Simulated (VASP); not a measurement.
# GaIr (P6/mmm) in VASP: a series of runs

GaIr is run at these levels: PBE; tasks: relaxation of cell and atoms, single point.

Program: VASP 6.6.1. These are calculated values, not measurements. Logs are shortened: lines on timing, memory, paths and dates and some standing lists are left out, and cuts for length are marked.

## (1) The cell of the first run

It takes space group P6/mmm (No. 191, hexagonal). Conventional cell: a = 4.102 Å, b = 4.102 Å, c = 4.952 Å, α = 90.00°, β = 90.00°, γ = 120.00°. Ga (site symmetry 6/mmm) has 2 Ga at 2.48 Å and 12 Ir at 3.43 Å within 3.5 Å. Within 3.1 Å of Ga (site symmetry 6/mmm) lie 6 Ir at 2.37 Å and 2 Ga at 2.48 Å. Ir (site symmetry -6m2) has 3 Ir at 2.37 Å and 3 Ga at 2.37 Å within 3.1 Å.

The cell was generated, and may not be a known phase.

## (2) Relaxation of cell and atoms, PBE

Input file INCAR:

```
PREC     = Accurate       # precision mode
ENCUT    = 500            # plane-wave cutoff, eV
EDIFF    = 1E-7           # SCF threshold, eV
ISMEAR   = 0              # smearing method
SIGMA    = 0.1            # smearing width, eV
LREAL    = F              # projectors in reciprocal space
LASPH    = T              # aspherical terms in the spheres
NELM     = 120            # most SCF steps
ALGO     = Normal         # electronic algorithm
ISIF     = 3              # what is computed and relaxed
LWAVE    = F              # write WAVECAR
LCHARG   = F              # write CHGCAR
GGA      = PE             # functional
IBRION   = 2              # ionic algorithm
NSW      = 90             # ionic steps
EDIFFG   = -0.04          # ionic threshold
GGA_COMPAT= F            
NELMIN   = 4
```

Input file KPOINTS:

```
Automatic mesh
0
Gamma
  6 6 4
```

Input file POSCAR:

```
GaIr
1.0
    4.1016541000      0.0000000000      0.0000000000
   -2.0508270500      3.5521366400      0.0000000000
    0.0000000000      0.0000000000      4.9516048200
Ga Ir
2 2
Direct
    0.0000000000      0.0000000000      0.5000000000
    0.0000000000      0.0000000000      0.0000000000
    0.3333333300      0.6666666700      0.0000000000
    0.6666666700      0.3333333300      0.0000000000
```

Potentials or basis: VASP PAW PBE potentials, release 64 (Ga_d, Ir).

On the command line:

```sh
$ cat potpaw_PBE.64/Ga_d/POTCAR potpaw_PBE.64/Ir/POTCAR > POTCAR
$ mpirun -np 1 vasp_std > vasp.out
```

OUTCAR:

```text
PREC = Accurate
   ENCUT = 500
   EDIFF = 1E-7
   ISMEAR = 0
   LREAL = F
   LASPH = T
   NELM = 120
   ISIF = 3
   GGA = PE
   IBRION = 2
   NSW = 90
   EDIFFG = -0.04
   NELMIN = 4

 ion  position               nearest neighbor table
   1  0.000  0.000  0.500-   2 2.48   2 2.48
   2  0.000  0.000  0.000-   3 2.37   4 2.37   3 2.37   4 2.37   4 2.37   3 2.37   1 2.48   1 2.48

   3  0.333  0.667  0.000-   4 2.37   2 2.37   4 2.37   2 2.37   2 2.37   4 2.37
   4  0.667  0.333  0.000-   3 2.37   2 2.37   3 2.37   2 2.37   2 2.37   3 2.37

  LATTYP: Found a hexagonal cell.
 ALAT       =     4.1016541000
 C/A-ratio  =     1.2072214524

  Lattice vectors:

 A1 = (   4.1016541000,   0.0000000000,   0.0000000000)
 A2 = (  -2.0508270500,   3.5521366400,   0.0000000000)
 A3 = (   0.0000000000,   0.0000000000,   4.9516048200)

Analysis of symmetry for initial positions (statically):
=====================================================================
 Subroutine PRICEL returns:
 Original cell was already a primitive cell.

 Routine SETGRP: Setting up the symmetry group for a
 hexagonal supercell.

 Subroutine GETGRP returns: Found 24 space group operations
 (whereof 24 operations were pure point group operations)
 out of a pool of 24 trial point group operations.

The static configuration has the point symmetry D_6h.

Analysis of symmetry for dynamics (positions and initial velocities):
=====================================================================
 Subroutine PRICEL returns:
 Original cell was already a primitive cell.

 Routine SETGRP: Setting up the symmetry group for a
 hexagonal supercell.

 Subroutine GETGRP returns: Found 24 space group operations
 (whereof 24 operations were pure point group operations)
 out of a pool of 24 trial point group operations.

The dynamic configuration has the point symmetry D_6h.

 Subroutine INISYM returns: Found 24 space group operations
 (whereof 24 operations are pure point group operations),
 and found     1 'primitive' translations

----------------------------------------------------------------------------------------

                                     Primitive cell

  volume of cell :      72.1431

  direct lattice vectors                    reciprocal lattice vectors
     4.101654100  0.000000000  0.000000000     0.243804079  0.140760351  0.000000000
    -2.050827050  3.552136640  0.000000000     0.000000000  0.281520702  0.000000000
     0.000000000  0.000000000  4.951604820     0.000000000  0.000000000  0.201954727

  length of vectors
     4.101654100  4.101654093  4.951604820     0.281520701  0.281520702  0.201954727

  position of ions in fractional coordinates (direct lattice)
     0.000000000  0.000000000  0.500000000
     0.000000000  0.000000000  0.000000000
     0.333333330  0.666666670  0.000000000
     0.666666670  0.333333330  0.000000000

  ion indices of the primitive-cell ions
   primitive index   ion index
                 1           1
                 2           2
                 3           3
                 4           4

----------------------------------------------------------------------------------------

 KPOINTS: Automatic mesh

Automatic generation of k-mesh.
 Grid dimensions read from file:
 generate k-points for:    6    6    4

 Generating k-lattice:

  Cartesian coordinates                     Fractional coordinates (reciprocal lattice)
     0.040634013  0.023460058  0.000000000     0.166666667  0.000000000  0.000000000
     0.000000000  0.046920117  0.000000000     0.000000000  0.166666667  0.000000000
     0.000000000  0.000000000  0.050488682     0.000000000  0.000000000  0.250000000

  Length of vectors
     0.046920117  0.046920117  0.050488682

  Shift w.r.t. Gamma in fractional coordinates (k-lattice)
     0.000000000  0.000000000  0.000000000

 Subroutine IBZKPT returns following result:
 ===========================================

 Found     21 irreducible k-points:

 Following reciprocal coordinates:
            Coordinates               Weight
  0.000000  0.000000  0.000000      1.000000
  0.166667  0.000000  0.000000      6.000000
  0.333333 -0.000000  0.000000      6.000000
  0.500000  0.000000  0.000000      3.000000
  0.166667  0.166667  0.000000      6.000000
  0.333333  0.166667  0.000000     12.000000
[... 13 lines left out ...]
  0.333333  0.166667  0.500000     12.000000
  0.333333  0.333333  0.500000      2.000000
   k-points           NKPTS =     21   k-points in BZ     NKDIM =     21   number of bands    NBANDS=     26
   number of dos      NEDOS =    301   number of ions     NIONS =      4
   total plane-waves  NPLWV =  32400
   dimension x,y,z NGX =    30 NGY =   30 NGZ =   36
   dimension x,y,z NGXF=    60 NGYF=   60 NGZF=   72
   ions per type =               2   2
   NGX,Y,Z   is equivalent  to a cutoff of  12.16, 12.16, 12.09 a.u.
   NGXF,Y,Z  is equivalent  to a cutoff of  24.32, 24.32, 24.17 a.u.
 SYSTEM =  unknown system
   PREC   = accura    normal or accurate (medium, high low for compatibility)
   ISTART =      0    job   : 0-new  1-cont  2-samecut
   ICHARG =      2    charge: 1-file 2-atom 10-const
   ISPIN  =      1    spin polarized calculation?
   LNONCOLLINEAR =      F non collinear calculations
   LSORBIT =      F    spin-orbit coupling
   LASPH  =      T    aspherical Exc in radial PAW
   ENCUT  =  500.0 eV  36.75 Ry    6.06 a.u.   7.48  7.48  9.03*2*pi/ulx,y,z
   NELM   =    120;   NELMIN=  4; NELMDL= -5     # of ELM steps
   EDIFF  = 0.1E-06   stopping-criterion for ELM
   LREAL  =      F    real-space projection
   EDIFFG = -.4E-01   stopping-criterion for IOM
   NSW    =     90    number of steps for IOM
   IBRION =      2    ionic relax: 0-MD 1-quasi-New 2-CG
   NFREE  =      1    steps in history (QN), initial steepest desc. (CG)
   ISIF   =      3    stress and relaxation
   ISYM   =      2    0-nonsym 1-usesym 2-fastsym
   POTIM  = 0.5000    time-step for ionic-motion
   TEBEG  =    0.0;   TEEND  =   0.0 temperature during run
   PSTRESS=    0.0 pullay stress
   NELECT =      44.0000    total number of electrons
   NUPDOWN=      -1.0000    fix difference up-down
   EMIN   =  10.00;   EMAX   =-10.00  energy-range for DOS
   EFERMI =   0.00;   METHOD = LEGACY
   ISMEAR =     0;   SIGMA  =   0.10  broadening in eV -4-tet -1-fermi 0-gaus
   EFERMI_NEDOS =   21; number of points for ismear=-14 and -15
   IALGO  =     38    algorithm
   IMIX   =      4    mixing-type and parameters
     AMIX     =   0.40;   BMIX     =  1.00
     AMIX_MAG =   1.60;   BMIX_MAG =  1.00
  volume/ion in A,a.u.               =      18.04       121.71
  Fermi-wavevector in a.u.,A,eV,Ry     =   1.388335  2.623572 26.224864  1.927473
  Thomas-Fermi vector in A             =   2.512471
   LORBIT       =      0    0 simple, 1 ext, 2 COOP (PROOUT), +10 PAW based schemes
   GGA     = PE    functional components
   LHFCALC =     F    Hartree Fock is set to
   AEXX    =    0.0000 exact exchange contribution
   IVDW    =     0    specifies the selected vdW correction
   LEPSILON=     F    determine dielectric tensor
   LRPA    =     F    only Hartree local field effects (RPA)
 conjugate gradient relaxation of ions
 non-spin polarized calculation
 Gauss-broadening in eV      SIGMA  =   0.10
  energy-cutoff  :      500.00
  volume of cell :       72.14
 maximum number of plane-waves:      1861
 NGX is ok and might be reduce to    30
   NGX = 15   NGY = 15   NGZ = 19

--------------------------------------- Ionic step        1  -------------------------------------------

 number of electron      44.0000007 magnetization

 Free energy of the ion-electron system (eV)
  ---------------------------------------------------
  ext. energy  EPLUGINS =         0.00000000
  ---------------------------------------------------
  free energy    TOTEN  =       -19.26961619 eV

  energy without entropy =      -19.26057603  energy(sigma->0) =      -19.26509611

------------------------ aborting loop because EDIFF is reached ----------------------------------------

  FORCE on cell =-STRESS in cart. coord.  units (eV):
  Direction    XX          YY          ZZ          XY          YZ          ZX
  --------------------------------------------------------------------------------------
  -------------------------------------------------------------------------------------
  Total       26.6769774     26.6769773      4.8153250     -0.0000000      0.0000000      0.0000000
  in kB      592.4511282    592.4511254    106.9403287     -0.0000000      0.0000000      0.0000000
  external PRESSURE =     430.6141941 kB  Pullay stress =       0.0000000 kB
[... 25 lines left out ...]
--------------------------------------- Ionic step        2  -------------------------------------------

 number of electron      44.0000136 magnetization

 E-fermi :   0.9119     XC(G=0):  -8.5466

 val. band max:        0.9085205056   @ k =   0.5000   0.0000   0.5000
 cond. band min:       0.9177030953   @ k =   0.5000   0.0000   0.2500
 fundamental gap:      0.0091825897
 Fermi energy:         0.9118767968

 k-point     1 :       0.0000    0.0000    0.0000
  band No.  band energies     occupation
      1     -14.2196      2.00000
      2     -14.0722      2.00000
      3     -14.0722      2.00000
      4     -14.0605      2.00000
      5     -14.0605      2.00000
      6     -13.6212      2.00000
[... 667 lines left out ...]
  FREE ENERGIE OF THE ION-ELECTRON SYSTEM (eV)
  ---------------------------------------------------
  free  energy   TOTEN  =       -21.1372767649 eV

  energy  without entropy=      -21.1167890242  energy(sigma->0) =      -21.12703289

 E-fermi :   4.3926     XC(G=0): -10.5273

 val. band max:        4.2722055398   @ k =   0.3333  -0.0000   0.0000
 cond. band min:       4.3945276958   @ k =   0.5000   0.0000   0.5000
 fundamental gap:      0.1223221560
 Fermi energy:         4.3926357664

 k-point     1 :       0.0000    0.0000    0.0000
  band No.  band energies     occupation
      1     -10.9957      2.00000
      2     -10.7031      2.00000
      3     -10.7031      2.00000
      4     -10.5891      2.00000
      5     -10.5891      2.00000
      6     -10.3969      2.00000
[... 598 lines left out ...]
     25       5.7069      0.00000
     26       5.7069      0.00000

[... ionic steps 4 to 9 ...]

--------------------------------------- Ionic step       10  -------------------------------------------

 number of electron      44.0000017 magnetization

------------------------ aborting loop because EDIFF is reached ----------------------------------------
[... 71 lines left out ...]
--------------------------------------- Ionic step       12  -------------------------------------------

 number of electron      44.0000023 magnetization

 Free energy of the ion-electron system (eV)
  ---------------------------------------------------
  ext. energy  EPLUGINS =         0.00000000
  ---------------------------------------------------
  free energy    TOTEN  =       -21.31347983 eV

  energy without entropy =      -21.29696163  energy(sigma->0) =      -21.30522073

 E-fermi :   3.9215     XC(G=0): -10.1555

 val. band max:        3.8847840304   @ k =   0.5000   0.0000   0.2500
 cond. band min:       3.9559614440   @ k =   0.5000   0.0000   0.5000
 fundamental gap:      0.0711774136
 Fermi energy:         3.9214699564

 k-point     1 :       0.0000    0.0000    0.0000
  band No.  band energies     occupation
      1     -11.2981      2.00000
      2     -11.1632      2.00000
      3     -11.1632      2.00000
      4     -11.1498      2.00000
      5     -11.1498      2.00000
      6     -10.8108      2.00000
[... 629 lines left out ...]
  FREE ENERGIE OF THE ION-ELECTRON SYSTEM (eV)
  ---------------------------------------------------
  free  energy   TOTEN  =       -21.3134798292 eV

  energy  without entropy=      -21.2969616294  energy(sigma->0) =      -21.30522073

 reached required accuracy - stopping structural energy minimisation
```

Run time: 9.5 min. Hardware: 1 thread of Intel Xeon 8481C, shared host; peak memory 0.2 GiB.

Results:

| Property | Result |
| --- | --- |
| Free energy | -21.3135 eV |
| Relaxed volume | 22.95 Å³/atom |
| Relaxed cell | a = 4.429 Å, b = 4.429 Å, c = 5.403 Å, α = 90.00°, β = 90.00°, γ = 120.00° |
| Space group after relaxing (to 0.1 Å) | P6/mmm (No. 191) |
| Pressure after relaxing | 0.0 GPa |
| Band gap on the k mesh | zero (bands 22 and 23 overlap by 0.35 eV) |

Final structure:
```
Ga Ir
1.0
     4.42921    0.00000    0.00000
    -2.21460    3.83581    0.00000
     0.00000    0.00000    5.40309
Ga Ir
2 2
Cartesian
  0.0000 0.0000 2.7015
  0.0000 0.0000 5.4031
  0.0000 2.5572 0.0000
  2.2146 1.2786 0.0000
```

Levels at points of the mesh, in eV from the Fermi level:
```
           k point  band 20  band 21  band 22  band 23  band 24  band 25
(0.00, 0.00, 0.00)    -0.93    -0.57    -0.57    -0.31     2.30     3.48
(0.50, 0.00, 0.00)    -0.78    -0.29    -0.29     0.04     0.47     0.77
(0.00, 0.00, 0.50)    -0.71    -0.71    -0.22     1.90     3.13     3.79
(0.50, 0.00, 0.50)    -0.92    -0.28     0.03     0.26     0.50     0.51
```

Caveat: the volume moved by over 15 % at a fixed basis, so the end points are rough; spin-orbit coupling is left out, which moves the levels of the heavy elements.

## (3) Single point, PBE, collinear spin

This run uses another cell than the first one, of 22.92 Å³/atom.

Input file INCAR:

```
  PREC = Accurate
  ENCUT = 500
  EDIFF = 1E-6
  ISMEAR = 0
  SIGMA = 0.1
  LREAL = F
  LASPH = T
  NELM = 200
  ALGO = Normal
  ISIF = 2
  LWAVE = F
  LCHARG = T
  ISPIN = 2
  MAGMOM = 0 0 1 1
  LORBIT = 11
  LMAXMIX = 4
  GGA = PE
  LELF = T
  LVHAR = T
  NBANDS = 34
  GGA_COMPAT = F
```

Input file KPOINTS:

```
regular mesh
0
Gamma
  6 6 4
```

Input file POSCAR:

```
GaIr
1.0
    4.4281592354      0.0000000000      0.0000000000
   -2.2140796177      3.8348983899      0.0000000000
    0.0000000000      0.0000000000      5.3979522615
Ga Ir
2 2
Direct
    0.0000000000      0.0000000000      0.5000000000
    0.0000000000      0.0000000000      0.0000000000
    0.3333333333      0.6666666667      0.0000000000
    0.6666666667      0.3333333333      0.0000000000
```

Potentials or basis: VASP PAW PBE potentials, release 64 (Ga_d, Ir).

On the command line:

```sh
$ cat potpaw_PBE.64/Ga_d/POTCAR potpaw_PBE.64/Ir/POTCAR > POTCAR
$ mpirun -np 1 vasp_std > vasp.out
```

Run time: 2.6 min. Hardware: 1 thread of Intel Xeon 8481C, shared host; peak memory 0.28 GiB.

It converged, with:

```yaml
Free_energy: -21.3221 eV
Pressure: 0.4 GPa
Net_moment: 0.64 μB per cell
Site_moments: Ga -0.01; Ir +0.34 μB
Valence_electrons_inside_the_program's_atomic_spheres: Ga 11.37, 11.83; Ir 8.25
```

Stress tensor (GPa, compression positive):
```
0.51 0.00 0.00
0.00 0.51 0.00
0.00 0.00 0.21
```

Levels at points of the mesh, in eV from the Fermi level:
Spin up:
```csv
k point,band 18,band 19,band 20,band 21,band 22,band 23,band 24,band 25,band 26,band 27
"(0.00, 0.00, 0.00)",-2.95,-2.51,-0.97,-0.73,-0.73,-0.37,2.30,3.50,3.50,5.86
"(0.50, 0.00, 0.00)",-2.42,-1.51,-0.83,-0.35,-0.29,-0.13,0.41,0.72,2.91,4.09
"(0.00, 0.00, 0.50)",-2.97,-2.54,-0.86,-0.86,-0.28,1.89,3.14,3.80,3.80,4.73
"(0.50, 0.00, 0.50)",-2.05,-1.62,-0.97,-0.35,-0.14,0.26,0.44,0.44,3.18,3.52
```
Spin down:
| k point | band 18 | band 19 | band 20 | band 21 | band 22 | band 23 | band 24 | band 25 | band 26 | band 27 |
| --- | --- | --- | --- | --- | --- | --- | --- | --- | --- | --- |
| (0.00, 0.00, 0.00) | -2.64 | -2.52 | -0.85 | -0.38 | -0.38 | -0.23 | 2.31 | 3.49 | 3.49 | 5.90 |
| (0.50, 0.00, 0.00) | -2.33 | -1.21 | -0.70 | -0.29 | -0.20 | 0.25 | 0.56 | 0.84 | 2.94 | 4.10 |
| (0.00, 0.00, 0.50) | -2.68 | -2.44 | -0.53 | -0.53 | -0.13 | 1.93 | 3.17 | 3.81 | 3.81 | 4.70 |
| (0.50, 0.00, 0.50) | -1.88 | -1.49 | -0.83 | -0.20 | 0.24 | 0.27 | 0.59 | 0.59 | 3.17 | 3.55 |

Caveat: a moment this small can come from the mesh or the smearing; spin-orbit coupling is left out, which moves the levels of the heavy elements.

The gap in the log of VASP goes by the Fermi energy; the results here count the filled bands.